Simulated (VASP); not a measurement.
Crystal: LaIO3.

```
O La I
1.0
     4.49684    0.00000    0.00000
     0.00000    4.49684    0.00000
     0.00000    0.00000    4.49684
O La I
3 1 1
Direct
  0.50000 0.50000 0.00000
  0.00000 0.50000 0.50000
  0.50000 0.00000 0.50000
  0.00000 0.00000 0.00000
  0.50000 0.50000 0.50000
```

The cell was built by a generator and needn't be a form met in nature.

| Quantity | Value |
| --- | --- |
| Program | VASP 6.6.1 |
| Task | relaxation of cell and atoms |
| Functional | PBE |
| Potentials or basis | VASP PAW PBE potentials, release 64 (O, La, I) |
| Cutoff | 600 eV |
| k mesh | 4 × 4 × 4 |
| Occupations | methfessel-paxton, width 0.0331 eV |
| Spin | no spin polarisation |

At the start: pressure -6.1 GPa; volume 18.19 Å³/atom.

Problem. Where does the relaxation end?

Solution. Over 3 steps the energy falls by 24.3 meV/atom and the volume is 16.98 Å³/atom (-6.6 %); space group Pm-3m (No. 221, to 0.05 Å).

The path:
| step | energy change (eV) | largest force (eV/Å) | pressure (GPa) | volume (Å³) |
| --- | --- | --- | --- | --- |
| 1 | 0.0000 | 0.0000 | -6.12 | 90.93 |
| 2 | -0.0901 | 0.0000 | 3.70 | 82.09 |
| 3 | -0.1215 | 0.0000 | -0.01 | 84.92 |

Final structure:
```yaml
crystal:
  lattice:
    - [4.39537, 0.00000, 0.00000]
    - [0.00000, 4.39537, 0.00000]
    - [0.00000, 0.00000, 4.39537]
  atoms:
    - { symbol: O, position: [0.50000, 0.50000, 0.00000] }
    - { symbol: O, position: [0.00000, 0.50000, 0.50000] }
    - { symbol: O, position: [0.50000, 0.00000, 0.50000] }
    - { symbol: La, position: [0.00000, 0.00000, 0.00000] }
    - { symbol: I, position: [0.50000, 0.50000, 0.50000] }
```

Timing: the PBE cell relaxation behind this (5 atoms in its input) took 1.8 min (wall time) on one MPI rank of Intel Xeon Platinum 8488C (Sapphire Rapids). Launch command: `mpirun -np 1 vasp_std > vasp.out`. The host was shared with other jobs.
